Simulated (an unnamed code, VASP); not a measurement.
# LiCu4Bi in two plane-wave programs, part 2 of 2

Wanted: the spread between two codes on one cell, functional and k mesh. The cell is taken from a series of runs on this material, whose earlier steps may have relaxed, scaled, displaced or heated it; both programs get it as it stands.

VASP 6.6.1 and the unnamed code.

So far: The starting structure; VASP: relaxation of cell and atoms, PBEsol.

### Step 3. The unnamed code: relaxation of cell and atoms, PBEsol

Level of this step: the unnamed code beside VASP: Kohn-Sham DFT, plane waves, PBEsol (unnamed code).

The unnamed code runs on its PAW soft_1 files.

The same cell, functional, mesh and smearing now go to the unnamed code, which takes its cutoff from its data sets.

Contents of input.yaml:

```yaml
crystal:
  lattice:
    - [0.0, 3.6395, 3.6395]
    - [3.6395, 0.0, 3.6395]
    - [3.6395, 3.6395, 0.0]
  atoms:
    - { symbol: Bi, position: [0.0, 0.0, 0.0] }
    - { symbol: Cu, position: [0.6234, 0.6234, 0.1298], spin: 0.6 }
    - { symbol: Cu, position: [0.6234, 0.1298, 0.6234], spin: 0.6 }
    - { symbol: Cu, position: [0.6234, 0.6234, 0.6234], spin: 0.6 }
    - { symbol: Cu, position: [0.1298, 0.6234, 0.6234], spin: 0.6 }
    - { symbol: Li, position: [0.25, 0.25, 0.25] }
magnetization:
  spin_polarized: true
kpoints:
  mp_grid: { grid: [6, 6, 6] }
scf:
  occupations: { method: fermi_dirac, width: 0.05 }
hamiltonian:
  xc: pbesol
  pseudopotentials: { kind: paw, paw: { folder: soft_1 }, xc_functional: pbe }
relax:
  f_tol: 0.015
  max_steps: 70
  cell: {}
output:
  forces: true
  stress: true
```

Command:

```
> dft run input.yaml --threads 4 --pin off --max-ram 10240MiB --backend cpu --events-out ev --progress --plain --runs-dir out
```

Numbers of over 12 decimals in the logs are rounded to 6 here.

The log of the run:

```text
Engine: dft, aarch64-unknown-linux-gnu
Pseudopotentials: kind: paw
Pseudopotential: Bi, paw, valence charge 15, recommended cutoff 420 eV (normal), soft_1/Bi.paw
Pseudopotential: Cu, paw, valence charge 19, recommended cutoff 420 eV (normal), soft_1/Cu.paw
Pseudopotential: Li, paw, valence charge 3, recommended cutoff 420 eV (normal), soft_1/Li.paw
Functional definition: PBEsol
  exchange = pbesol_x
  correlation = pbesol_c
Crystal: 6 atoms, lattice volume = 96.417 Å³
Basis set: ecut = 420 eV, 1893 PW (Γ), exchange–correlation on 72×72×72 points (8 copies of the dense FFT grid, shifted against one another)
Bands: 58, of which v1, the nominal top of the filled ones, is band 47 counted from 1 (46 counted from 0)
Symmetry: 24 space group operations
Space group: F-43m (ITA 216), of the structure as read, at distance tolerance 4.6e-5 Å
Magnetic group: BNS 216.74 (UNI 1576), of the structure as read, at distance tolerance 4.6e-5 Å
k-points: 16 of 216 (time reversal used)
Non-local potential: Bi, projectors of the file, l = 0: 2, l = 1: 2, l = 2: 2, l = 3: 1
Non-local potential: Cu, projectors of the file, l = 0: 3, l = 1: 2, l = 2: 3, l = 3: 1
Non-local potential: Li, projectors of the file, l = 0: 3, l = 1: 2, l = 2: 1
PAW form: soft (Blöchl's): semilocal exchange-correlation on the pseudo side does not see the compensation charge
PAW frozen core: Bi, regenerated for the run's functional, and the local potential with it (the file was generated under x = pbe(κ = 0.804, μ = 0.219515), c = pbe(β = 0.066725))
PAW frozen core: Cu, regenerated for the run's functional, and the local potential with it (the file was generated under x = pbe(κ = 0.804, μ = 0.219515), c = pbe(β = 0.066725))
PAW one-centre angular grid: Bi, 590 points (default); XC on 64 Gauss nodes
PAW one-centre angular grid: Cu, 590 points (default); XC on 64 Gauss nodes
PAW one-centre angular grid: Li, 110 points (default); XC on 64 Gauss nodes
Initial density: superposition of atomic densities (chi_scale 0.1, normalization cell, long waves kept (reshape's long-wave potential 0.00 eV rms))
Starting moments: Σ|m| = 2.4 μB on 4 of 6 sites
Initial wavefunctions: pseudopotential atomic-orbital guess
Functional: x = pbesol(κ = 0.804, μ = 0.123457), c = pbesol(β = 0.046)
SCF iter   1: F=—  HF=-38808.716239 eV  |F-HF|=—  |Δ(HF+E_count)|=         —  Δρ=1.69e-1 (↑1.69e-1 ↓1.23e-1)  dr2=5.45e1  dr2_m=5.30e-1  M=1.319 μB ∫|m|=1.431 μB  β_m=0.30  ethr=3.10e-3  ⟨swp⟩=6.7  Hψ=6911  notcnv=0
preconditioner: auto → Kerker (q_TF=auto, 2.717 Å⁻¹)  [metal: Δε(μ)=0.066 eV  Ē_g=10.535 eV  σ=0.050 eV  W_gap=0.32  n_scr=26 (ndim 8)  ℏωp=29.3 eV  f_vac=0.000  D(μ)=5.65/eV (n_scr^D=58)]
spin=Collinear: Kerker preconditioning applied to the charge; magnetization (m = ρ↑ − ρ↓) channel mixes plain (no charge-response kernel on spin).
SCF iter   2: F=—  HF=-38803.957342 eV  |F-HF|=—  |Δ(HF+E_count)|=    4.76e0  Δρ=7.21e-2 (↑3.12e-2 ↓7.21e-2)  dr2=1.10e0  dr2_m=2.11e0  M=0.134 μB ∫|m|=0.337 μB  β_m=0.30  ethr=3.10e-3  ⟨swp⟩=3.8  Hψ=4698  notcnv=0  defer=104
SCF iter   3: F=—  HF=-38802.877819 eV  |F-HF|=—  |Δ(HF+E_count)|=    1.08e0  Δρ=4.94e-2 (↑4.94e-2 ↓2.30e-2)  dr2=1.23e0  dr2_m=1.05e0  M=0.133 μB ∫|m|=0.331 μB  β_m=0.30  ethr=1.17e-3  ⟨swp⟩=2.0  Hψ=3889  notcnv=0  defer=111
SCF iter   4: F=—  HF=-38802.578988 eV  |F-HF|=—  |Δ(HF+E_count)|=   2.99e-1  Δρ=3.12e-2 (↑2.22e-2 ↓3.12e-2)  dr2=4.36e-2  dr2_m=6.21e-1  M=0.078 μB ∫|m|=0.235 μB  β_m=0.30  ethr=1.17e-3  ⟨swp⟩=2.2  Hψ=3088  notcnv=0  defer=110
SCF iter   5: F=—  HF=-38802.660773 eV  |F-HF|=—  |Δ(HF+E_count)|=   8.18e-2  Δρ=3.54e-2 (↑6.25e-3 ↓3.54e-2)  dr2=5.12e-1  dr2_m=3.56e-1  M=0.052 μB ∫|m|=0.171 μB  β_m=0.30  ethr=4.64e-5  ⟨swp⟩=2.0  Hψ=3520  notcnv=0  defer=110
SCF iter   6: F=—  HF=-38802.622428 eV  |F-HF|=—  |Δ(HF+E_count)|=   3.83e-2  Δρ=1.97e-2 (↑1.02e-2 ↓1.97e-2)  dr2=7.71e-2  dr2_m=1.95e-1  M=0.039 μB ∫|m|=0.136 μB  β_m=0.30  ethr=4.64e-5  ⟨swp⟩=2.0  Hψ=3296  notcnv=0  defer=110
Mixer restart at iter 6: flushing history
spin-set hold released at iteration 6 (site moments contracting): the magnetisation degrees of freedom join the quasi-Newton model from the next iteration; the mixer history was flushed
SCF iter   7: F=—  HF=-38802.619962 eV  |F-HF|=—  |Δ(HF+E_count)|=   2.47e-3  Δρ=1.13e-2 (↑1.09e-2 ↓1.13e-2)  dr2=5.89e-3  dr2_m=1.07e-1  M=0.029 μB ∫|m|=0.110 μB  β_m=0.59  ethr=4.64e-5  ⟨swp⟩=2.0  Hψ=2549  notcnv=0  defer=110
SCF iter   8: F=—  HF=-38802.659995 eV  |F-HF|=—  |Δ(HF+E_count)|=   4.00e-2  Δρ=8.99e-3 (↑2.90e-3 ↓8.99e-3)  dr2=8.00e-2  dr2_m=8.53e-3  M=0.005 μB ∫|m|=0.040 μB  β_m=0.49  ethr=6.26e-6  ⟨swp⟩=2.0  Hψ=3492  notcnv=0  defer=110
[...]
SCF 4 converged in 7 iterations: F = -38802.919122 eV  dr2 = 7.55e-9
relax step   4: F+E_penalty+E_count = -38802.91912235 eV  Δ(F+E_penalty+E_count) = -2.592e-5 eV  max|allowed force component| = 1.637e-2 eV/Å  Δτ_max = 0.0025 Å  P = -0.005 GPa  Ω = 86.555 Å³  energy of the carried Pulay correction = +4.009e-3 eV  (7 SCF iters, dr2 threshold 1.53e-7 eV, accepted)
[...]
relax step   5: F+E_penalty+E_count = -38802.91920675 eV  Δ(F+E_penalty+E_count) = -8.440e-5 eV  max|allowed force component| = 1.089e-4 eV/Å  Δτ_max = 0.0015 Å  P = -0.000 GPa  Ω = 86.546 Å³  energy of the carried Pulay correction = +4.013e-3 eV  (6 SCF iters, dr2 threshold 1.68e-8 eV, accepted)
[...]
relax step   6: F+E_penalty+E_count = -38802.91472434 eV  Δ(F+E_penalty+E_count) = +4.482e-3 eV  max|allowed force component| = 1.259e-4 eV/Å  Δτ_max = 0.0000 Å  P = +0.005 GPa  Ω = 86.546 Å³  stress off target by 4.66e-3 GPa  SCF on the basis re-selected at this cell (its energy is not comparable with the rows above)  (8 SCF iters)
basis re-selected at this cell: Δ(F+E_penalty+E_count) = +4.482e-3 eV, ΔP = +0.005 GPa vs the last step (what re-selecting the basis moved, of the pressure what is left beyond the Pulay correction that the steps carried, after the strain that the cell walked since its last selection, with what the two solves' SCF thresholds leave and, on support functions, any second-order correction that the steps lacked; it is no m [...]
SCF converged after 8 iterations
Magnetization: -0.0000 μB (47.0000 up, 47.0000 down)
Absolute magnetization: 0.0000 μB (∫|ρ↑−ρ↓|, with the PAW one-centre terms)
Spin contamination: 0.0000 ħ² per cell (⟨S²⟩ above its minimum at these occupations)
Per-site moments (μB) at R_I (Å): [(-1.9740223102653504e-9, 1.201736), (9.09223644176895e-10, 1.015262), (9.092239153582042e-10, 1.015262), (9.092237866942606e-10, 1.015262), (9.092234893696736e-10, 1.015262), (-4.884833851458304e-10, 1.199865)]
Free energy (F): -38802.914724 eV
Harris-Foulkes:  -38802.914724 eV  (|F-HF|=2.91e-11)
Internal energy: -38802.900134 eV  (E = F + TS)
E sigma→0 (E₀):  -38802.907429 eV
Entropy (-TS):   -0.014590 eV (-2.432 meV/atom)
Fermi energy:    13.629232 eV
--- Per-component energies (eV) ---
  E_band       = -1776.714123
  E_kinetic    = 1324.711325
  E_local      = -22939.992552  (includes V_loc(G=0)·N_el)
  E_nonlocal   = 3962.219692
  E_hartree    = 9829.541141
  E_xc         = -434.273237
  E_vxc        = -499.118207  (∫ρ·V_xc dr)
  E_paw        = -17653.774305  (= ΣΔE_a)
  E_vpaw       = -3283.621537  (= ΣTr[D̂ρ^β])
  E_aug_tail   = 0.004661  (compensation charges beyond the density's cutoff)
  E_ewald      = -12892.251463
  E_core_change = 0.914605  (= ΣΔE_core)
  E_smearing   = -0.014590  (= −TS)
  E_closure    = 0.000000  (closes the sum)
  Σ components = -38802.914724   (vs F -38802.914724, Δ=0.00e0)
--- Forces (eV/Å), atoms counted from 1 ---
  atom   1  Bi     0.00000000     0.00000000     0.00000000
  atom   2  Cu    -0.00012593    -0.00012593     0.00012593
  atom   3  Cu    -0.00012593     0.00012593    -0.00012593
  atom   4  Cu     0.00012593     0.00012593     0.00012593
  atom   5  Cu     0.00012593    -0.00012593    -0.00012593
  atom   6  Li     0.00000000     0.00000000     0.00000000
  max |Σ_I F_I| component: 1.51e-16 eV/Å
--- Stress (GPa, compression-positive) ---
        0.004659      -0.000000       0.000000
       -0.000000       0.004659       0.000000
        0.000000       0.000000       0.004659
  P = ⅓ Tr σ = 0.0047 GPa (0.047 kbar)
--- Relaxed structure (5 steps of the walk, 5 accepted, 1 SCFs on fresh bases) ---
  F+E_penalty+E_count = -38802.91472434 eV   max|allowed force component| = 1.259e-4 eV/Å   (the final SCF, on the basis selected at the relaxed cell)
  cell:  # Å, volume = 86.5463 Å³
    - [0, 3.510801, 3.510801]
    - [3.510801, 0, 3.510801]
    - [3.510801, 3.510801, 0]
  atoms:
    - { symbol: Bi, position: [0, 0, 0] }
    - { symbol: Cu, position: [0.623929, 0.623929, 0.128213] }
    - { symbol: Cu, position: [0.623929, 0.128213, 0.623929] }
    - { symbol: Cu, position: [0.623929, 0.623929, 0.623929] }
    - { symbol: Cu, position: [0.128213, 0.623929, 0.623929] }
    - { symbol: Li, position: [0.25, 0.25, 0.25] }
```

Run time: 24 s. Hardware: 4 threads of Arm Neoverse V2, shared host; peak memory 0.48 GiB.

### Step 4. Side by side

Known differences besides the potentials themselves: the data sets hold 94 valence electrons in the unnamed code (on its PAW soft_1 files) and 62 in VASP; the cutoff is 420 eV in the unnamed code and 600 eV in VASP; the unnamed code makes its cores anew for this functional, VASP keeps those of its PBE data sets; the unnamed code adds a Pulay correction to the stress that steers its cell, VASP none. Total energies have different zeros and are not compared.

Compared:

```tsv
quantity	unnamed code	VASP	difference
volume (Å³)	86.55	86.82	-0.32 %
edge a after relaxation, in the typed setting (Å)	4.965	4.970	-0.11 %
```

### Step 5. Results

| Item | Value |
| --- | --- |
| difference in volume (relaxation of cell and atoms, PBEsol) | -0.32 % |

**Reading.** The difference in volume is -0.32 % (relaxation of cell and atoms, PBEsol), within the 1.2 % picked in this series as the mark of a large difference, as far as the stopping tolerances let one tell. The data sets hold unlike numbers of valence electrons (94 in the unnamed code and 62 in VASP), so part of the differences may come from the potentials. How closely two codes agree says nothing of how well the functional describes the real material.

[Lines on the potential files, build, host, timing and source positions are cut from VASP's logs without a mark.]

[Logs are printed without paths, hosts, clocks, repeated set-up lines and the standing remarks that a program may print on its own settings, such as how far it seeks lower states.]

[Hosts, paths, dates, database ids (printed as entryN), source tags and the programs' standing remarks are cut or masked in the printed files.]

[VASP runs that did not converge can be left out without a line of their own.]
